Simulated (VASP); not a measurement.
All values below come from PBEsol GGA, VASP's PBE PAW potentials (set 64) (plane waves; VASP 6.6.1).

VASP ran on this input.

### KPOINTS
```
Regular mesh
0
Gamma
  7 7 7
0 0 0
```

POSCAR:
```
CsI
1
    3.7493829026    -0.0000000000    -0.0000000000
    0.0000000000     3.7493829026    -0.0000000000
    0.0000000000    -0.0000000000     3.7493829026
Cs I
1 1
Direct
  0.0000000000   0.0000000000   0.0000000000
  0.5000000000   0.5000000000   0.5000000000
```

INCAR:
```
! general
SYSTEM  = CsI
PREC    = Accurate
ENCUT   = 500   ! plane-wave cut-off (eV)
LREAL   = F   ! projection in real space or not
LASPH   = T

! electronic loop
EDIFF   = 1E-6   ! SCF stop (eV)
NELM    = 100   ! most electronic steps
ALGO    = Normal   ! blocked Davidson
LMAXMIX = 4

! smearing
ISMEAR  = 0
SIGMA   = 0.05

! functional
GGA     = PS

! ions
IBRION  = 2   ! conjugate gradients
NSW     = 40   ! most ionic steps
ISIF    = 3   ! ions, shape and volume
EDIFFG  = -0.02   ! ionic stop
PSTRESS = 300   ! kbar

! output
LWAVE   = F
LCHARG  = F
```

POTCAR, in this order: Cs_sv I (PBE.64 set). Program: vasp_std.

Unless said otherwise, spin-orbit coupling is left out, though it shifts the bands of the heavy elements here.

**Question.** Predict the energy per atom (σ→0) and the band gap (on the k-mesh).

**Answer.** 
The energy per atom (σ→0) comes out as -1.837 eV/atom. The band gap (on the k-mesh) comes out as 1.71 eV.

File OSZICAR:
```
...
DAV:   8    -0.367417414228E+01    0.27536E-03   -0.18190E-02   536   0.102E+00    0.308E-01
DAV:   9    -0.367420362730E+01   -0.29485E-04   -0.83000E-04   580   0.222E-01    0.246E-01
DAV:  10    -0.367411385763E+01    0.89770E-04   -0.76404E-04   532   0.181E-01    0.182E-01
DAV:  11    -0.367410414923E+01    0.97084E-05   -0.78547E-05   548   0.722E-02    0.572E-02
DAV:  12    -0.367409575461E+01    0.83946E-05   -0.80975E-06   536   0.190E-02    0.463E-02
DAV:  13    -0.367408930571E+01    0.64489E-05   -0.16718E-05   532   0.258E-02    0.184E-02
DAV:  14    -0.367408928496E+01    0.20750E-07   -0.12596E-06   324   0.823E-03
   1 F= 0.61952949E+01 E0= 0.61952949E+01  d E =0.619529E+01
```

The compound is CsI in the CsCl type structure, held cubic by symmetry. It was relaxed first under an external pressure of 30 GPa. With PSTRESS set, F and E0 in the last line of OSZICAR are enthalpies per cell, which include the pressure-volume term. The energy per atom asked for leaves that term out.
